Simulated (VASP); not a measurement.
# TaPbN3 (Pm-3m) in VASP: single point with PBEsol

Aim: the single point of TaPbN3 with PBEsol.

All numbers are computed with VASP 6.6.1; they aren't measurements. Logs are shortened: lines on timing, memory, paths and dates and some standing lists are left out, and cuts for length are marked.

### Step 1. The cell of the first run

The structure is cubic, space group Pm-3m (No. 221). Conventional cell: a = 4.085 Å, b = 4.085 Å, c = 4.085 Å, α = 90.00°, β = 90.00°, γ = 90.00°. Ta (site symmetry m-3m) has 12 N at 2.89 Å and 8 Pb at 3.54 Å within 3.8 Å. Pb (site symmetry m-3m) has 6 N at 2.04 Å within 2.7 Å. N (site symmetry 4/mmm) has 2 Pb at 2.04 Å within 2.7 Å.

### Step 2. Single point, PBEsol

File INCAR:

```
PREC = Accurate
ENCUT = 520
EDIFF = 1E-6
ISMEAR = -1
SIGMA = 0.03
LREAL = F
LASPH = T
NELM = 80
ALGO = Normal
ISIF = 2
LWAVE = F
LCHARG = F
GGA = PS
NBANDS = 51
```

File KPOINTS:

```
regular mesh
0
Gamma
  4 4 4
```

File POSCAR:

```
TaPbN3
1.0
    0.0000000000      4.0846319661      4.0846319661
    4.0846319661      0.0000000000      4.0846319661
    4.0846319661      4.0846319661      0.0000000000
Ta Pb N
2 2 6
Direct
    0.2500000000      0.2500000000      0.2500000000
    0.7500000000      0.7500000000      0.7500000000
    0.5000000000      0.5000000000      0.5000000000
    0.0000000000      0.0000000000      0.0000000000
    0.2500000062      0.2500000062      0.7499999938
    0.2500000062      0.7499999938      0.7499999938
    0.7499999938      0.7499999938      0.2500000062
    0.2500000062      0.7499999938      0.2500000062
    0.7499999938      0.2500000062      0.7499999938
    0.7499999938      0.2500000062      0.2500000062
```

Potentials or basis: VASP PAW PBE potentials, release 64 (Ta_pv, Pb_d, N).

Run with:

```sh
$ cat potpaw_PBE.64/Ta_pv/POTCAR potpaw_PBE.64/Pb_d/POTCAR potpaw_PBE.64/N/POTCAR > POTCAR
$ mpirun -np 1 vasp_std > vasp.out
```

OUTCAR:

```text
PREC = Accurate
   ENCUT = 520
   EDIFF = 1E-6
   ISMEAR = -1
   LREAL = F
   LASPH = T
   NELM = 80
   ISIF = 2
   GGA = PS

 ion  position               nearest neighbor table
   1  0.250  0.250  0.250-   4 3.54   4 3.54   4 3.54   3 3.54   4 3.54   3 3.54   3 3.54   3 3.54

   2  0.750  0.750  0.750-   3 3.54   3 3.54   3 3.54   3 3.54   4 3.54   4 3.54   4 3.54   4 3.54

   3  0.500  0.500  0.500-   5 2.04   6 2.04   7 2.04   8 2.04   9 2.04  10 2.04   1 3.54   1 3.54
                             1 3.54   2 3.54   1 3.54   2 3.54   2 3.54   2 3.54   4 4.08   4 4.08
   4  0.000  0.000  0.000-   5 2.04   6 2.04   7 2.04   8 2.04   9 2.04  10 2.04   2 3.54   2 3.54
                             1 3.54   2 3.54   2 3.54   1 3.54   1 3.54   1 3.54   3 4.08   3 4.08
   5  0.250  0.250  0.750-   3 2.04   4 2.04
   6  0.250  0.750  0.750-   3 2.04   4 2.04
   7  0.750  0.750  0.250-   3 2.04   4 2.04
   8  0.250  0.750  0.250-   3 2.04   4 2.04
   9  0.750  0.250  0.750-   3 2.04   4 2.04
  10  0.750  0.250  0.250-   3 2.04   4 2.04

  LATTYP: Found a face centered cubic cell.
 ALAT       =     8.1692639322

  Lattice vectors:

 A1 = (   0.0000000000,   4.0846319661,   4.0846319661)
 A2 = (   4.0846319661,   0.0000000000,   4.0846319661)
 A3 = (   4.0846319661,   4.0846319661,   0.0000000000)

Analysis of symmetry for initial positions (statically):
=====================================================================
 Subroutine PRICEL returns following result:

  LATTYP: Found a simple cubic cell.
 ALAT       =     4.0846319661

  Lattice vectors:

 A1 = (  -4.0846319661,   0.0000000000,   0.0000000000)
 A2 = (   0.0000000000,   0.0000000000,   4.0846319661)
 A3 = (   0.0000000000,   4.0846319661,   0.0000000000)

   2 primitive cells build up your supercell.

 Routine SETGRP: Setting up the symmetry group for a
 face centered cubic supercell.

 Subroutine GETGRP returns: Found 48 space group operations
 (whereof 48 operations were pure point group operations)
 out of a pool of 48 trial point group operations.

The static configuration has the point symmetry O_h .

Analysis of symmetry for dynamics (positions and initial velocities):
=====================================================================
 Subroutine PRICEL returns following result:

  LATTYP: Found a simple cubic cell.
 ALAT       =     4.0846319661

  Lattice vectors:

 A1 = (  -4.0846319661,   0.0000000000,   0.0000000000)
 A2 = (   0.0000000000,   0.0000000000,   4.0846319661)
 A3 = (   0.0000000000,   4.0846319661,   0.0000000000)

   2 primitive cells build up your supercell.

 Routine SETGRP: Setting up the symmetry group for a
 face centered cubic supercell.

 Subroutine GETGRP returns: Found 48 space group operations
 (whereof 48 operations were pure point group operations)
 out of a pool of 48 trial point group operations.

The dynamic configuration has the point symmetry O_h .

 Subroutine INISYM returns: Found 48 space group operations
 (whereof 48 operations are pure point group operations),
 and found     2 'primitive' translations

----------------------------------------------------------------------------------------

                                     Primitive cell

  volume of cell :      68.1489

  direct lattice vectors                    reciprocal lattice vectors
    -4.084631966  0.000000000  0.000000000    -0.244820098  0.000000000  0.000000000
     0.000000000  0.000000000  4.084631966     0.000000000  0.000000000  0.244820098
     0.000000000  4.084631966  0.000000000     0.000000000  0.244820098  0.000000000

  length of vectors
     4.084631966  4.084631966  4.084631966     0.244820098  0.244820098  0.244820098

  position of ions in fractional coordinates (direct lattice)
     0.500000000  0.500000000  0.500000000
     0.000000000  1.000000000  1.000000000
     0.000000000  0.500000012  1.000000000
     0.499999988  1.000000000  1.000000000
     0.000000000  1.000000000  0.500000012

  ion indices of the primitive-cell ions
   primitive index   ion index
                 1           1
                 2           3
                 3           5
                 4          10
                 5           8

----------------------------------------------------------------------------------------

 KPOINTS: regular mesh

Automatic generation of k-mesh.
 Grid dimensions read from file:
 generate k-points for:    4    4    4

 Generating k-lattice:

  Cartesian coordinates                     Fractional coordinates (reciprocal lattice)
    -0.030602512  0.030602512  0.030602512     0.250000000  0.000000000  0.000000000
     0.030602512 -0.030602512  0.030602512     0.000000000  0.250000000  0.000000000
     0.030602512  0.030602512 -0.030602512     0.000000000  0.000000000  0.250000000

  Length of vectors
     0.053005106  0.053005106  0.053005106

  Shift w.r.t. Gamma in fractional coordinates (k-lattice)
     0.000000000  0.000000000  0.000000000

 Subroutine IBZKPT returns following result:
 ===========================================

 Found      8 irreducible k-points:

 Following reciprocal coordinates:
            Coordinates               Weight
  0.000000  0.000000  0.000000      1.000000
  0.250000  0.000000  0.000000      8.000000
  0.500000  0.000000  0.000000      4.000000
  0.250000  0.250000  0.000000      6.000000
  0.500000  0.250000  0.000000     24.000000
 -0.250000  0.250000  0.000000     12.000000
  0.500000  0.500000  0.000000      3.000000
 -0.250000  0.500000  0.250000      6.000000
   k-points           NKPTS =      8   k-points in BZ     NKDIM =      8   number of bands    NBANDS=     51
   number of dos      NEDOS =    301   number of ions     NIONS =     10
   total plane-waves  NPLWV = 110592
   dimension x,y,z NGX =    48 NGY =   48 NGZ =   48
   dimension x,y,z NGXF=    96 NGYF=   96 NGZF=   96
   ions per type =               2   2   6
   NGX,Y,Z   is equivalent  to a cutoff of  13.81, 13.81, 13.81 a.u.
   NGXF,Y,Z  is equivalent  to a cutoff of  27.63, 27.63, 27.63 a.u.
 SYSTEM =  unknown system
   PREC   = accura    normal or accurate (medium, high low for compatibility)
   ISTART =      0    job   : 0-new  1-cont  2-samecut
   ICHARG =      2    charge: 1-file 2-atom 10-const
   ISPIN  =      1    spin polarized calculation?
   LNONCOLLINEAR =      F non collinear calculations
   LSORBIT =      F    spin-orbit coupling
   LASPH  =      T    aspherical Exc in radial PAW
   ENCUT  =  520.0 eV  38.22 Ry    6.18 a.u.  10.74 10.74 10.74*2*pi/ulx,y,z
   NELM   =     80;   NELMIN=  2; NELMDL= -5     # of ELM steps
   EDIFF  = 0.1E-05   stopping-criterion for ELM
   LREAL  =      F    real-space projection
   EDIFFG = 0.1E-04   stopping-criterion for IOM
   NSW    =      0    number of steps for IOM
   IBRION =     -1    ionic relax: 0-MD 1-quasi-New 2-CG
   NFREE  =      0    steps in history (QN), initial steepest desc. (CG)
   ISIF   =      2    stress and relaxation
   ISYM   =      2    0-nonsym 1-usesym 2-fastsym
   POTIM  = 0.5000    time-step for ionic-motion
   TEBEG  =    0.0;   TEEND  =   0.0 temperature during run
   PSTRESS=    0.0 pullay stress
   NELECT =      80.0000    total number of electrons
   NUPDOWN=      -1.0000    fix difference up-down
   EMIN   =  10.00;   EMAX   =-10.00  energy-range for DOS
   EFERMI =   0.00;   METHOD = LEGACY
   ISMEAR =    -1;   SIGMA  =   0.03  broadening in eV -4-tet -1-fermi 0-gaus
   EFERMI_NEDOS =   21; number of points for ismear=-14 and -15
   IALGO  =     38    algorithm
   IMIX   =      4    mixing-type and parameters
     AMIX     =   0.40;   BMIX     =  1.00
     AMIX_MAG =   1.60;   BMIX_MAG =  1.00
  volume/ion in A,a.u.               =      13.63        91.98
  Fermi-wavevector in a.u.,A,eV,Ry     =   1.370698  2.590244 25.562817  1.878814
  Thomas-Fermi vector in A             =   2.496461
   LORBIT       =      0    0 simple, 1 ext, 2 COOP (PROOUT), +10 PAW based schemes
   GGA     = PS    functional components
   LHFCALC =     F    Hartree Fock is set to
   AEXX    =    0.0000 exact exchange contribution
   IVDW    =     0    specifies the selected vdW correction
   LEPSILON=     F    determine dielectric tensor
   LRPA    =     F    only Hartree local field effects (RPA)
 non-spin polarized calculation
  energy-cutoff  :      520.00
  volume of cell :      136.30
 maximum number of plane-waves:      3695
 NGX is ok and might be reduce to    48
   NGX = 21   NGY = 21   NGZ = 21

 number of electron      80.0000001 magnetization

 Free energy of the ion-electron system (eV)
  ---------------------------------------------------
  ext. energy  EPLUGINS =         0.00000000
  ---------------------------------------------------
  free energy    TOTEN  =       -63.11957362 eV

  energy without entropy =      -63.09685065  energy(sigma->0) =      -63.10821213

 E-fermi :   6.5554     XC(G=0): -11.7896

 val. band max:        6.5384754916   @ k =   0.5000   0.5000   0.0000
 cond. band min:       6.6350646251   @ k =   0.2500   0.0000   0.0000
 fundamental gap:      0.0965891335
 Fermi energy:         6.5554070071

 k-point     1 :       0.0000    0.0000    0.0000
  band No.  band energies     occupation
      1     -30.1701      2.00000
      2     -30.1701      2.00000
      3     -30.1701      2.00000
      4     -30.1588      2.00000
      5     -30.1588      2.00000
      6     -30.1588      2.00000
[... 43 lines left out ...]
     50       7.4065      0.00000
     51       7.4065      0.00000

 k-point     2 :       0.2500    0.0000    0.0000
  band No.  band energies     occupation
      1     -30.1686      2.00000
      2     -30.1685      2.00000
      3     -30.1685      2.00000
      4     -30.1607      2.00000
      5     -30.1605      2.00000
      6     -30.1605      2.00000
[... 316 lines left out ...]
 k-point     8 :      -0.2500    0.5000    0.2500
  band No.  band energies     occupation
      1     -30.1726      2.00000
      2     -30.1726      2.00000
      3     -30.1646      2.00000
      4     -30.1646      2.00000
      5     -30.1569      2.00000
      6     -30.1569      2.00000
[... 43 lines left out ...]
     50       8.6702      0.00000
     51      10.5240      0.00000

------------------------ aborting loop because EDIFF is reached ----------------------------------------

  FORCE on cell =-STRESS in cart. coord.  units (eV):
  Direction    XX          YY          ZZ          XY          YZ          ZX
  --------------------------------------------------------------------------------------
  -------------------------------------------------------------------------------------
  Total       -0.0205941     -0.0205941     -0.0205941     -0.0000000      0.0000000      0.0000000
  in kB       -0.2420829     -0.2420829     -0.2420829     -0.0000000      0.0000000      0.0000000
  external PRESSURE =      -0.2420829 kB  Pullay stress =       0.0000000 kB

 VOLUME and BASIS-vectors are now :
 -----------------------------------------------------------------------------
  energy-cutoff  :      520.00
  volume of cell :      136.30
      direct lattice vectors                 reciprocal lattice vectors
     0.000000000  4.084631966  4.084631966    -0.122410049  0.122410049  0.122410049
     4.084631966  0.000000000  4.084631966     0.122410049 -0.122410049  0.122410049
     4.084631966  4.084631966  0.000000000     0.122410049  0.122410049 -0.122410049

 POSITION                                       TOTAL-FORCE (eV/Angst)
 -----------------------------------------------------------------------------------
      2.04232      2.04232      2.04232         0.000000     -0.000000     -0.000000
      6.12695      6.12695      6.12695        -0.000000     -0.000000     -0.000000
      4.08463      4.08463      4.08463         0.000000     -0.000000     -0.000000
      0.00000      0.00000      0.00000        -0.000000     -0.000000     -0.000000
      4.08463      4.08463      2.04232         0.000000     -0.000000      0.000000
      6.12695      4.08463      4.08463        -0.000000     -0.000000     -0.000000
      4.08463      4.08463      6.12695         0.000000     -0.000000     -0.000000
      4.08463      2.04232      4.08463         0.000000      0.000000     -0.000000
      4.08463      6.12695      4.08463         0.000000     -0.000000     -0.000000
      2.04232      4.08463      4.08463         0.000000     -0.000000     -0.000000
 -----------------------------------------------------------------------------------
    total drift:                                0.000000      0.000000     -0.000000

  FREE ENERGIE OF THE ION-ELECTRON SYSTEM (eV)
  ---------------------------------------------------
  free  energy   TOTEN  =       -63.1195736163 eV

  energy  without entropy=      -63.0968506518  energy(sigma->0) =      -63.10821213
```

Run time: 5.2 min. Hardware: 1 thread of AMD EPYC 7R13 (Zen 3), shared host; peak memory 0.3 GiB.

Results:

| Item | Value |
| --- | --- |
| Free energy | -63.1196 eV |
| Pressure | 0.0 GPa |
| Band gap on the k mesh | zero (band 40 reaches 6.68 eV, above the bottom of band 41 at 6.36 eV) |

Levels at points of the mesh, in eV from the Fermi level:
| k point | band 36 | band 37 | band 38 | band 39 | band 40 | band 41 | band 42 | band 43 | band 44 | band 45 |
| --- | --- | --- | --- | --- | --- | --- | --- | --- | --- | --- |
| (0.00, 0.00, 0.00) | -0.96 | -0.72 | -0.72 | -0.07 | -0.07 | -0.07 | -0.04 | -0.04 | -0.04 | 0.12 |
| (0.50, 0.00, 0.00) | -0.97 | -0.97 | -0.97 | -0.90 | -0.90 | 0.11 | 0.11 | 0.23 | 0.23 | 0.23 |
| (0.50, 0.50, 0.00) | -2.21 | -1.92 | -1.92 | -0.82 | -0.02 | 0.27 | 0.33 | 0.44 | 0.82 | 1.67 |

Caveat: the PAW data sets were made with another functional, which shifts forces and pressure a little; spin-orbit coupling is left out, which moves the levels of the heavy elements.
